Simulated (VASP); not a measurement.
All values below come from AM05 GGA, VASP's PBE PAW potentials (set 64) (plane waves; VASP 6.6.1).

VASP ran on this input.

KPOINTS:
```
Regular mesh
0
Gamma
13 13 13
0 0 0
```

### POSCAR
```
NbN
1
    0.0000000000     2.1950000000     2.1950000000
    2.1950000000     0.0000000000     2.1950000000
    2.1950000000     2.1950000000     0.0000000000
Nb N
1 1
Direct
  0.0000000000   0.0000000000   0.0000000000
  0.5000000000   0.5000000000   0.5000000000
```

**INCAR**
```
# general
SYSTEM  = NbN
PREC    = Accurate
ENCUT   = 520   # plane-wave cut-off (eV)
LREAL   = .False.
LASPH   = .True.

# electronic loop
EDIFF   = 1E-6   # SCF stop (eV)
NELM    = 100
ALGO    = Normal
LMAXMIX = 4   # l cut-off of mixed one-centre charges

# smearing
ISMEAR  = 1
SIGMA   = 0.1

# functional
GGA     = AM   # AM05

# ions
IBRION  = 2
NSW     = 60   # most ionic steps
ISIF    = 3   # ions, shape and volume
EDIFFG  = -0.01

# output
LWAVE   = .False.
LCHARG  = .False.
```

POTCAR, in this order: Nb_sv N (PBE.64 set). Program: vasp_std.

What VASP printed:

File OSZICAR:
```
       N       E                     dE             d eps       ncg     rms          rms(c)
DAV:   1     0.165038161299E+03    0.16504E+03   -0.10495E+04  2184   0.146E+03
DAV:   2    -0.149910783665E+02   -0.18003E+03   -0.17369E+03  2524   0.500E+02
DAV:   3    -0.240695814944E+02   -0.90785E+01   -0.86039E+01  3123   0.952E+01
DAV:   4    -0.245788676791E+02   -0.50929E+00   -0.50774E+00  3237   0.221E+01
DAV:   5    -0.245942427116E+02   -0.15375E-01   -0.15367E-01  3245   0.312E+00    0.125E+01
DAV:   6    -0.215852545187E+02    0.30090E+01   -0.14179E+01  3538   0.369E+01    0.459E+00
DAV:   7    -0.214473974491E+02    0.13786E+00   -0.72823E-01  3060   0.943E+00    0.275E+00
DAV:   8    -0.214267468597E+02    0.20651E-01   -0.18512E-01  2964   0.450E+00    0.701E-01
DAV:   9    -0.214241024874E+02    0.26444E-02   -0.34786E-02  3081   0.184E+00    0.447E-01
DAV:  10    -0.214239255683E+02    0.17692E-03   -0.23308E-03  2897   0.613E-01    0.127E-01
DAV:  11    -0.214238409998E+02    0.84568E-04   -0.55357E-04  2845   0.230E-01    0.347E-02
DAV:  12    -0.214238415450E+02   -0.54511E-06   -0.32123E-05  3172   0.674E-02    0.842E-03
DAV:  13    -0.214238416801E+02   -0.13519E-06   -0.14281E-06  2044   0.163E-02
   1 F= -.21423842E+02 E0= -.21424092E+02  d E =-.214238E+02
       N       E                     dE             d eps       ncg     rms          rms(c)
DAV:   1    -0.216477321102E+02   -0.22389E+00   -0.84554E+00  2234   0.432E+01    0.422E+00
DAV:   2    -0.214420624176E+02    0.20567E+00   -0.56234E-01  2743   0.112E+01    0.149E+00
DAV:   3    -0.213996925459E+02    0.42370E-01   -0.26349E-01  3618   0.539E+00    0.731E-01
DAV:   4    -0.214039533000E+02   -0.42608E-02   -0.78170E-03  2961   0.104E+00    0.366E-01
DAV:   5    -0.214080887782E+02   -0.41355E-02   -0.12534E-02  3904   0.771E-01    0.145E-01
DAV:   6    -0.214081779319E+02   -0.89154E-04   -0.18538E-04  2525   0.142E-01    0.100E-01
DAV:   7    -0.214081215418E+02    0.56390E-04   -0.72994E-05  3296   0.118E-01    0.351E-02
DAV:   8    -0.214081175477E+02    0.39941E-05   -0.42111E-05  3564   0.687E-02    0.762E-03
DAV:   9    -0.214081172761E+02    0.27162E-06   -0.15222E-06  1782   0.157E-02
   2 F= -.21408117E+02 E0= -.21408331E+02  d E =0.157244E-01
       N       E                     dE             d eps       ncg     rms          rms(c)
DAV:   1    -0.215359850948E+02   -0.12787E+00   -0.39384E+00  2279   0.298E+01    0.266E+00
DAV:   2    -0.214456735451E+02    0.90312E-01   -0.29071E-01  2796   0.786E+00    0.104E+00
DAV:   3    -0.214243786874E+02    0.21295E-01   -0.11105E-01  3848   0.356E+00    0.406E-01
DAV:   4    -0.214260556105E+02   -0.16769E-02   -0.30255E-03  2924   0.548E-01    0.243E-01
DAV:   5    -0.214276359886E+02   -0.15804E-02   -0.31809E-03  3926   0.307E-01    0.885E-02
DAV:   6    -0.214278710295E+02   -0.23504E-03   -0.27425E-04  3374   0.224E-01    0.568E-02
DAV:   7    -0.214278990679E+02   -0.28038E-04   -0.13920E-04  4006   0.767E-02    0.601E-03
DAV:   8    -0.214278976685E+02    0.13993E-05   -0.25771E-06  2397   0.195E-02    0.480E-03
DAV:   9    -0.214278990799E+02   -0.14113E-05   -0.55777E-07  1342   0.111E-02    0.217E-03
DAV:  10    -0.214278990028E+02    0.77041E-07   -0.70507E-08  1162   0.434E-03
   3 F= -.21427899E+02 E0= -.21428138E+02  d E =-.405732E-02
```

**OUTCAR**
```
------------------------ aborting loop because EDIFF is reached ----------------------------------------
  FORCE on cell =-STRESS in cart. coord.  units (eV):
  Direction    XX          YY          ZZ          XY          YZ          ZX
  --------------------------------------------------------------------------------------
  Total       -0.0054660     -0.0054660     -0.0054660      0.0000000      0.0000000      0.0000000
  in kB       -0.4196860     -0.4196860     -0.4196860      0.0000000      0.0000000      0.0000000
  external PRESSURE =      -0.4196860 kB  Pullay stress =       0.0000000 kB
  volume of cell :       20.87
      direct lattice vectors                 reciprocal lattice vectors
     0.000000000  2.185113591  2.185113591    -0.228821056  0.228821056  0.228821056
     2.185113591  0.000000000  2.185113591     0.228821056 -0.228821056  0.228821056
     2.185113591  2.185113591  0.000000000     0.228821056  0.228821056 -0.228821056
  FREE ENERGIE OF THE ION-ELECTRON SYSTEM (eV)
  ---------------------------------------------------
  free  energy   TOTEN  =       -21.4278990028 eV

  energy  without entropy=      -21.4286162946  energy(sigma->0) =      -21.42813810

 reached required accuracy - stopping structural energy minimisation
```
(Selected blocks of OUTCAR.)

File CONTCAR:
```
NbN
   1.00000000000000
     0.0000000000000000    2.1851135907017634    2.1851135907017634
     2.1851135907017634    0.0000000000000000    2.1851135907017634
     2.1851135907017634    2.1851135907017634    0.0000000000000000
  Nb              N
     1     1
Direct
     0.0000000000000000    0.0000000000000000    0.0000000000000000
     0.5000000000000000    0.5000000000000000    0.5000000000000000
```

The compound is NbN in the rock salt structure, the cubic δ form, which competes with hexagonal ones. This run relaxes it. Symmetry was kept, so distortions that lower it aren't found. VASP warned that the highest band is occupied, so more bands are needed.
